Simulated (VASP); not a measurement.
Output of a VASP run:

### OSZICAR
```
...
       N       E                     dE             d eps       ncg     rms          rms(c)
DAV:   1    -0.269710597639E+02   -0.11562E+01   -0.27084E+01  2729   0.828E+01    0.145E+01
DAV:   2    -0.259422021211E+02    0.10289E+01   -0.45149E+00  2729   0.366E+01    0.302E+00
DAV:   3    -0.258010469678E+02    0.14116E+00   -0.48587E-01  2975   0.875E+00    0.172E+00
DAV:   4    -0.257928965798E+02    0.81504E-02   -0.10449E-01  2974   0.516E+00    0.933E-01
DAV:   5    -0.257821923840E+02    0.10704E-01   -0.29316E-02  2724   0.220E+00    0.370E-01
DAV:   6    -0.257897095338E+02   -0.75171E-02   -0.32637E-02  2704   0.243E+00    0.230E-01
DAV:   7    -0.257928845228E+02   -0.31750E-02   -0.44434E-03  2704   0.889E-01    0.838E-02
DAV:   8    -0.257929014795E+02   -0.16957E-04   -0.93594E-05  2854   0.122E-01    0.257E-02
DAV:   9    -0.257928858882E+02    0.15591E-04   -0.37353E-05  2704   0.851E-02    0.912E-03
DAV:  10    -0.257928720851E+02    0.13803E-04   -0.60991E-06  2744   0.350E-02    0.882E-03
DAV:  11    -0.257928766295E+02   -0.45444E-05   -0.86592E-07  1492   0.136E-02    0.528E-03
DAV:  12    -0.257928734003E+02    0.32292E-05   -0.24657E-07  1352   0.700E-03    0.237E-03
DAV:  13    -0.257928733926E+02    0.77025E-08   -0.22754E-08  1352   0.243E-03
   2 F= -.25792873E+02 E0= -.25792864E+02  d E =0.219636E-01
       N       E                     dE             d eps       ncg     rms          rms(c)
DAV:   1    -0.262992115470E+02   -0.50634E+00   -0.10525E+01  2709   0.542E+01    0.886E+00
DAV:   2    -0.259618185339E+02    0.33739E+00   -0.28466E+00  2704   0.276E+01    0.277E+00
DAV:   3    -0.258188441757E+02    0.14297E+00   -0.32903E-01  2968   0.807E+00    0.965E-01
DAV:   4    -0.258264392231E+02   -0.75950E-02   -0.33462E-02  2814   0.208E+00    0.358E-01
DAV:   5    -0.258278104313E+02   -0.13712E-02   -0.61659E-03  2799   0.110E+00    0.346E-01
DAV:   6    -0.258227104232E+02    0.51000E-02   -0.17437E-02  2704   0.147E+00    0.243E-01
DAV:   7    -0.258291165237E+02   -0.64061E-02   -0.89972E-03  2704   0.104E+00    0.868E-02
DAV:   8    -0.258292197937E+02   -0.10327E-03   -0.36361E-04  2714   0.245E-01    0.149E-02
DAV:   9    -0.258292299578E+02   -0.10164E-04   -0.69415E-06  2754   0.365E-02    0.117E-02
DAV:  10    -0.258292557908E+02   -0.25833E-04   -0.13734E-05  2714   0.373E-02    0.238E-03
DAV:  11    -0.258292471316E+02    0.86592E-05   -0.20341E-06  2694   0.188E-02    0.321E-03
DAV:  12    -0.258292492153E+02   -0.20837E-05   -0.70115E-08  1352   0.329E-03    0.295E-03
DAV:  13    -0.258292491444E+02    0.70941E-07   -0.58793E-08  1352   0.295E-03
   3 F= -.25829249E+02 E0= -.25829167E+02  d E =-.144121E-01
       N       E                     dE             d eps       ncg     rms          rms(c)
DAV:   1    -0.258296770029E+02   -0.42779E-03   -0.90661E-03  2714   0.155E+00    0.257E-01
DAV:   2    -0.258292706793E+02    0.40632E-03   -0.19289E-03  2709   0.742E-01    0.705E-02
DAV:   3    -0.258292038942E+02    0.66785E-04   -0.23571E-04  2989   0.207E-01    0.296E-02
DAV:   4    -0.258292132094E+02   -0.93152E-05   -0.27052E-05  3004   0.765E-02    0.129E-02
DAV:   5    -0.258292107714E+02    0.24380E-05   -0.16592E-05  2709   0.523E-02    0.101E-02
DAV:   6    -0.258292331177E+02   -0.22346E-04   -0.19322E-05  2704   0.554E-02    0.455E-03
DAV:   7    -0.258292302158E+02    0.29020E-05   -0.22849E-06  2699   0.181E-02    0.207E-03
DAV:   8    -0.258292299729E+02    0.24285E-06   -0.50836E-08  1352   0.260E-03
   4 F= -.25829230E+02 E0= -.25829145E+02  d E =-.143930E-01
```

**OUTCAR**
```
------------------------ aborting loop because EDIFF is reached ----------------------------------------
  FORCE on cell =-STRESS in cart. coord.  units (eV):
  Direction    XX          YY          ZZ          XY          YZ          ZX
  --------------------------------------------------------------------------------------
  Total       -0.0001135     -0.0001135     -0.0001135     -0.0000000     -0.0000000     -0.0000000
  in kB       -0.0105295     -0.0105295     -0.0105295     -0.0000000     -0.0000000     -0.0000000
  external PRESSURE =      -0.0105295 kB  Pullay stress =       0.0000000 kB
  volume of cell :       17.26
      direct lattice vectors                 reciprocal lattice vectors
     0.000000000  2.051308198  2.051308198    -0.243746893  0.243746893  0.243746893
     2.051308198  0.000000000  2.051308198     0.243746893 -0.243746893  0.243746893
     2.051308198  2.051308198  0.000000000     0.243746893  0.243746893 -0.243746893
 POSITION                                       TOTAL-FORCE (eV/Angst)
 -----------------------------------------------------------------------------------
      0.00000      0.00000      0.00000         0.000000      0.000000      0.000000
      2.05131      2.05131      2.05131        -0.000000      0.000000     -0.000000
 -----------------------------------------------------------------------------------
    total drift:                                0.000000     -0.000000     -0.000000
  FREE ENERGIE OF THE ION-ELECTRON SYSTEM (eV)
  ---------------------------------------------------
  free  energy   TOTEN  =       -25.8292299729 eV

  energy  without entropy=      -25.8289755855  energy(sigma->0) =      -25.82914518

 reached required accuracy - stopping structural energy minimisation
```
(Selected blocks of OUTCAR.)

File POSCAR:
```
VN
1
    0.0000000000     2.0700000000     2.0700000000
    2.0700000000     0.0000000000     2.0700000000
    2.0700000000     2.0700000000     0.0000000000
V N
1 1
Direct
  0.0000000000   0.0000000000   0.0000000000
  0.5000000000   0.5000000000   0.5000000000
```

**Question.** Reconstruct the remaining input files.

**Answer.** One answer among several that fit: the input of the run itself, MS2 meta-GGA, plane waves, VASP's PBE PAW potentials (set 64).

**KPOINTS**
```
Automatic mesh
0
Gamma
14 14 14
0 0 0
```

INCAR:
```
LREAL = F
EDIFFG = -0.01   ! ionic stop
LASPH = T   ! aspherical one-centre terms
NSW = 60
EDIFF = 1E-6   ! SCF stop (eV)
SIGMA = 0.1
ISMEAR = 1   ! Methfessel-Paxton
LCHARG = F
PREC = Accurate
IBRION = 2
LMAXMIX = 4
METAGGA = MS2
ALGO = Normal   ! blocked Davidson
NELM = 100   ! most electronic steps
ISIF = 3   ! ions, shape and volume
SYSTEM = VN
LMIXTAU = T
LWAVE = F
ENCUT = 520
```

POTCAR, in this order: V_sv N (PBE.64 set). Program: vasp_std.

Energy and stress use the plane-wave basis of the starting cell.

The compound is VN in the rock salt structure, which distorts at low temperature. This run relaxes it. Symmetry was kept, so distortions that lower it aren't found. The run is not spin-polarised, so no magnetic state was tried. VASP warned that the highest band is occupied, so more bands are needed.
